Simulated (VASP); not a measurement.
Here is a VASP 6.6.1 calculation.

INCAR

```
PREC = Accurate ; ENCUT = 520
EDIFF = 1E-6 ; ISMEAR = 0
SIGMA = 0.1 ; LREAL = F
LASPH = T ; NELM = 100
ALGO = Fast ; ISIF = 2
LWAVE = F ; LCHARG = F
LDIPOL = T ; IDIPOL = 3
DIPOL = 0.5 0.5 0.500 ; GGA = PE
IVDW = 12 ; NBANDS = 21
```

KPOINTS

```
Automatic mesh
0
Gamma
  12 12 1
```

The input POSCAR:

```
SnPb
1.0
    4.7743571389      0.0000000000      0.0000000000
   -2.3871785695      4.1347145691      0.0000000000
    0.0000000000      0.0000000000     28.0000000000
Sn Pb
1 1
Direct
    0.3333333333      0.6666666667      0.5161988400
    0.6666666667      0.3333333333      0.4838011600
```

Potentials or basis: VASP PAW PBE potentials, release 64 (Sn_d, Pb_d).

Launch:

```bash
$ cat potpaw_PBE.64/Sn_d/POTCAR potpaw_PBE.64/Pb_d/POTCAR > POTCAR
$ mpirun -np 1 vasp_std > vasp.out
```

(1) Predict the largest force.

(2) What does it give for the dispersion energy per atom?

(3) What does it give for the band gap on the k mesh?

## Answers

(1) 0.007 eV/Å.

(2) -0.155 eV.

(3) none (metal or under the smearing width).

The PBE+D3(BJ) single point behind this (2 atoms in its input) took 5.6 min of wall time on one MPI rank of Intel Xeon Platinum 8259CL (Skylake/Cascade Lake). The host was shared, so the time is rough.
